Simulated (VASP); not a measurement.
OSZICAR of a VASP run on NiAl:

### OSZICAR
```
...
RMM:   2    -0.841207588333E+02   -0.38318E-03   -0.37631E-04   123   0.106E-01    0.338E-01
RMM:   3    -0.841204686775E+02    0.29016E-03   -0.27257E-04   122   0.117E-01    0.975E-02
RMM:   4    -0.841203962314E+02    0.72446E-04   -0.36240E-05    81   0.358E-02    0.414E-02
RMM:   5    -0.841203805235E+02    0.15708E-04   -0.13061E-05    64   0.238E-02    0.343E-02
RMM:   6    -0.841203749937E+02    0.55299E-05   -0.61499E-06    63   0.155E-02
     36 T=   165. E= -.84003846E+02 F= -.84120375E+02 E0= -.84071220E+02  EK= 0.32077E+00 SP= -.38E+00 SK= 0.18E+00
       N       E                     dE             d eps       ncg     rms          rms(c)
DAV:   1    -0.840949302476E+02    0.25450E-01   -0.74806E-05    62   0.475E-01    0.190E-02
RMM:   2    -0.840950016933E+02   -0.71446E-04   -0.94445E-05   114   0.604E-02    0.121E-01
RMM:   3    -0.840949430992E+02    0.58594E-04   -0.73687E-05   104   0.610E-02    0.486E-02
RMM:   4    -0.840949347289E+02    0.83703E-05   -0.12579E-05    67   0.191E-02
     37 T=   159. E= -.84003793E+02 F= -.84094935E+02 E0= -.84045783E+02  EK= 0.30836E+00 SP= -.41E+00 SK= 0.19E+00
       N       E                     dE             d eps       ncg     rms          rms(c)
DAV:   1    -0.840729117634E+02    0.22031E-01   -0.12256E-04    88   0.457E-01    0.292E-02
RMM:   2    -0.840731689127E+02   -0.25715E-03   -0.27711E-04   123   0.102E-01    0.274E-01
RMM:   3    -0.840729740456E+02    0.19487E-03   -0.17797E-04   119   0.941E-02    0.891E-02
RMM:   4    -0.840729298108E+02    0.44235E-04   -0.34308E-05    81   0.353E-02    0.450E-02
RMM:   5    -0.840729160176E+02    0.13793E-04   -0.11361E-05    64   0.218E-02    0.183E-02
RMM:   6    -0.840729134933E+02    0.25244E-05   -0.45532E-06    61   0.139E-02
     38 T=   154. E= -.84003783E+02 F= -.84072913E+02 E0= -.84023758E+02  EK= 0.29927E+00 SP= -.43E+00 SK= 0.20E+00
       N       E                     dE             d eps       ncg     rms          rms(c)
DAV:   1    -0.840552126231E+02    0.17703E-01   -0.74040E-05   104   0.464E-01    0.360E-02
RMM:   2    -0.840556409009E+02   -0.42828E-03   -0.44479E-04   123   0.124E-01    0.360E-01
RMM:   3    -0.840553144835E+02    0.32642E-03   -0.29155E-04   122   0.122E-01    0.108E-01
RMM:   4    -0.840552345443E+02    0.79939E-04   -0.43139E-05    87   0.386E-02    0.446E-02
RMM:   5    -0.840552163237E+02    0.18221E-04   -0.14319E-05    64   0.245E-02    0.276E-02
RMM:   6    -0.840552117403E+02    0.45834E-05   -0.61558E-06    62   0.155E-02
     39 T=   152. E= -.84003749E+02 F= -.84055212E+02 E0= -.84006044E+02  EK= 0.29460E+00 SP= -.46E+00 SK= 0.21E+00
       N       E                     dE             d eps       ncg     rms          rms(c)
DAV:   1    -0.840424362662E+02    0.12780E-01   -0.12211E-04   100   0.486E-01    0.159E-02
RMM:   2    -0.840424706138E+02   -0.34348E-04   -0.91333E-05   115   0.595E-02    0.839E-02
RMM:   3    -0.840424499195E+02    0.20694E-04   -0.36050E-05    84   0.424E-02    0.417E-02
RMM:   4    -0.840424447007E+02    0.52187E-05   -0.83577E-06    63   0.171E-02
     40 T=   152. E= -.84003784E+02 F= -.84042445E+02 E0= -.83993271E+02  EK= 0.29509E+00 SP= -.48E+00 SK= 0.23E+00
       N       E                     dE             d eps       ncg     rms          rms(c)
DAV:   1    -0.840348038741E+02    0.76460E-02   -0.26158E-04    96   0.511E-01    0.355E-02
RMM:   2    -0.840351513070E+02   -0.34743E-03   -0.33155E-04   123   0.107E-01    0.322E-01
RMM:   3    -0.840348915119E+02    0.25980E-03   -0.24811E-04   120   0.109E-01    0.102E-01
RMM:   4    -0.840348273095E+02    0.64202E-04   -0.43049E-05    88   0.386E-02    0.442E-02
RMM:   5    -0.840348109388E+02    0.16371E-04   -0.14920E-05    65   0.246E-02    0.252E-02
RMM:   6    -0.840348071550E+02    0.37838E-05   -0.64690E-06    62   0.166E-02
     41 T=   155. E= -.84003819E+02 F= -.84034807E+02 E0= -.83985618E+02  EK= 0.30125E+00 SP= -.51E+00 SK= 0.24E+00
       N       E                     dE             d eps       ncg     rms          rms(c)
DAV:   1    -0.840320139316E+02    0.27970E-02   -0.26132E-04    96   0.519E-01    0.283E-02
RMM:   2    -0.840322300166E+02   -0.21609E-03   -0.28650E-04   122   0.102E-01    0.245E-01
RMM:   3    -0.840320720785E+02    0.15794E-03   -0.16800E-04   117   0.922E-02    0.896E-02
RMM:   4    -0.840320296457E+02    0.42433E-04   -0.29266E-05    82   0.330E-02    0.354E-02
RMM:   5    -0.840320184304E+02    0.11215E-04   -0.10536E-05    62   0.214E-02    0.224E-02
RMM:   6    -0.840320156169E+02    0.28135E-05   -0.37380E-06    60   0.122E-02
     42 T=   161. E= -.84003813E+02 F= -.84032016E+02 E0= -.83982806E+02  EK= 0.31312E+00 SP= -.54E+00 SK= 0.25E+00
       N       E                     dE             d eps       ncg     rms          rms(c)
DAV:   1    -0.840335285707E+02   -0.15101E-02   -0.26567E-04    78   0.543E-01    0.235E-02
RMM:   2    -0.840336583450E+02   -0.12977E-03   -0.16694E-04   117   0.764E-02    0.193E-01
RMM:   3    -0.840335654048E+02    0.92940E-04   -0.10742E-04   112   0.720E-02    0.646E-02
RMM:   4    -0.840335413941E+02    0.24011E-04   -0.19448E-05    67   0.260E-02    0.283E-02
RMM:   5    -0.840335352170E+02    0.61771E-05   -0.78604E-06    62   0.183E-02
     43 T=   170. E= -.84003847E+02 F= -.84033535E+02 E0= -.83984308E+02  EK= 0.33035E+00 SP= -.57E+00 SK= 0.27E+00
       N       E                     dE             d eps       ncg     rms          rms(c)
DAV:   1    -0.840386198033E+02   -0.50784E-02   -0.46560E-04    98   0.566E-01    0.418E-02
RMM:   2    -0.840391528692E+02   -0.53307E-03   -0.57590E-04   124   0.146E-01    0.398E-01
RMM:   3    -0.840387415085E+02    0.41136E-03   -0.35222E-04   123   0.134E-01    0.109E-01
RMM:   4    -0.840386524470E+02    0.89061E-04   -0.50107E-05    91   0.419E-02    0.520E-02
RMM:   5    -0.840386297392E+02    0.22708E-04   -0.16844E-05    66   0.272E-02    0.250E-02
RMM:   6    -0.840386251059E+02    0.46333E-05   -0.81058E-06    63   0.174E-02
     44 T=   182. E= -.84003929E+02 F= -.84038625E+02 E0= -.83989377E+02  EK= 0.35247E+00 SP= -.60E+00 SK= 0.28E+00
       N       E                     dE             d eps       ncg     rms          rms(c)
DAV:   1    -0.840464488739E+02   -0.78191E-02   -0.60370E-04   136   0.605E-01    0.342E-02
RMM:   2    -0.840467743933E+02   -0.32552E-03   -0.38043E-04   124   0.109E-01    0.305E-01
RMM:   3    -0.840465344425E+02    0.23995E-03   -0.26142E-04   123   0.113E-01    0.101E-01
RMM:   4    -0.840464698648E+02    0.64578E-04   -0.47105E-05    91   0.406E-02    0.430E-02
RMM:   5    -0.840464533251E+02    0.16540E-04   -0.12659E-05    64   0.227E-02    0.242E-02
RMM:   6    -0.840464495020E+02    0.38231E-05   -0.58420E-06    62   0.149E-02
     45 T=   195. E= -.84004012E+02 F= -.84046450E+02 E0= -.83997180E+02  EK= 0.37894E+00 SP= -.63E+00 SK= 0.29E+00
       N       E                     dE             d eps       ncg     rms          rms(c)
DAV:   1    -0.840562773346E+02   -0.98240E-02   -0.57252E-04    98   0.620E-01    0.260E-02
RMM:   2    -0.840563985143E+02   -0.12118E-03   -0.25859E-04   121   0.997E-02    0.154E-01
RMM:   3    -0.840563049914E+02    0.93523E-04   -0.12870E-04   117   0.810E-02    0.676E-02
RMM:   4    -0.840562878185E+02    0.17173E-04   -0.19016E-05    70   0.251E-02    0.265E-02
RMM:   5    -0.840562832824E+02    0.45361E-05   -0.83681E-06    62   0.188E-02
     46 T=   211. E= -.84004221E+02 F= -.84056283E+02 E0= -.84006995E+02  EK= 0.40911E+00 SP= -.66E+00 SK= 0.30E+00
       N       E                     dE             d eps       ncg     rms          rms(c)
DAV:   1    -0.840669512490E+02   -0.10663E-01   -0.62147E-04   122   0.620E-01    0.262E-02
RMM:   2    -0.840670734454E+02   -0.12220E-03   -0.27026E-04   123   0.101E-01    0.155E-01
RMM:   3    -0.840669770130E+02    0.96432E-04   -0.12849E-04   115   0.836E-02    0.662E-02
RMM:   4    -0.840669614157E+02    0.15597E-04   -0.18944E-05    64   0.258E-02    0.266E-02
RMM:   5    -0.840669575234E+02    0.38923E-05   -0.64491E-06    62   0.175E-02
     47 T=   228. E= -.84004326E+02 F= -.84066958E+02 E0= -.84017650E+02  EK= 0.44221E+00 SP= -.69E+00 SK= 0.31E+00
       N       E                     dE             d eps       ncg     rms          rms(c)
DAV:   1    -0.840776515041E+02   -0.10690E-01   -0.69110E-04    90   0.662E-01    0.295E-02
RMM:   2    -0.840778601946E+02   -0.20869E-03   -0.35089E-04   122   0.111E-01    0.213E-01
RMM:   3    -0.840777003014E+02    0.15989E-03   -0.19323E-04   120   0.100E-01    0.922E-02
RMM:   4    -0.840776676877E+02    0.32614E-04   -0.27018E-05    73   0.312E-02    0.347E-02
RMM:   5    -0.840776586254E+02    0.90623E-05   -0.85358E-06    62   0.195E-02
     48 T=   246. E= -.84004510E+02 F= -.84077659E+02 E0= -.84028333E+02  EK= 0.47738E+00 SP= -.72E+00 SK= 0.31E+00
       N       E                     dE             d eps       ncg     rms          rms(c)
DAV:   1    -0.840876279186E+02   -0.99602E-02   -0.84323E-04   146   0.667E-01    0.442E-02
RMM:   2    -0.840882451118E+02   -0.61719E-03   -0.61556E-04   124   0.138E-01    0.428E-01
RMM:   3    -0.840877769879E+02    0.46812E-03   -0.45513E-04   123   0.150E-01    0.118E-01
RMM:   4    -0.840876658736E+02    0.11111E-03   -0.61714E-05    91   0.455E-02    0.534E-02
RMM:   5    -0.840876381860E+02    0.27688E-04   -0.19757E-05    66   0.291E-02    0.290E-02
RMM:   6    -0.840876323024E+02    0.58836E-05   -0.85913E-06    63   0.180E-02
     49 T=   265. E= -.84004736E+02 F= -.84087632E+02 E0= -.84038292E+02  EK= 0.51394E+00 SP= -.75E+00 SK= 0.32E+00
       N       E                     dE             d eps       ncg     rms          rms(c)
DAV:   1    -0.840961829839E+02   -0.85448E-02   -0.77024E-04   146   0.672E-01    0.339E-02
RMM:   2    -0.840965347785E+02   -0.35179E-03   -0.40353E-04   123   0.113E-01    0.317E-01
RMM:   3    -0.840962703494E+02    0.26443E-03   -0.28180E-04   122   0.119E-01    0.101E-01
RMM:   4    -0.840962037978E+02    0.66552E-04   -0.41269E-05    86   0.370E-02    0.403E-02
RMM:   5    -0.840961876474E+02    0.16150E-04   -0.14048E-05    64   0.243E-02    0.250E-02
RMM:   6    -0.840961836263E+02    0.40212E-05   -0.52036E-06    62   0.149E-02
     50 T=   284. E= -.84004843E+02 F= -.84096184E+02 E0= -.84046828E+02  EK= 0.55136E+00 SP= -.78E+00 SK= 0.32E+00
```

### Question
Which electronic solver shows in the log?

### Answer
Each ionic step opens with one blocked Davidson iteration (DAV) and then goes on with RMM-DIIS (RMM). The INCAR had ALGO = Fast.

### Question
How was spin treated?

### Answer
Without spin polarisation: there is no mag entry.

### Question
Can the final energy be trusted as converged?

### Answer
Only as far as the electronic loop goes, which met EDIFF = 1E-5 within NELM = 100. This is molecular dynamics with a thermostat at 300 K, so the last energy belongs to one snapshot and not to a relaxed structure. The 16-atom cell of a metal was also sampled at Γ alone, which is too coarse for a trustworthy total energy (PBE GGA, plane waves, VASP's PBE PAW potentials (set 64)).

The cell is a supercell, built from NiAl (CsCl type). Its lattice is the typed one, not relaxed at this level. The run is not spin-polarised, so no magnetic state was tried.
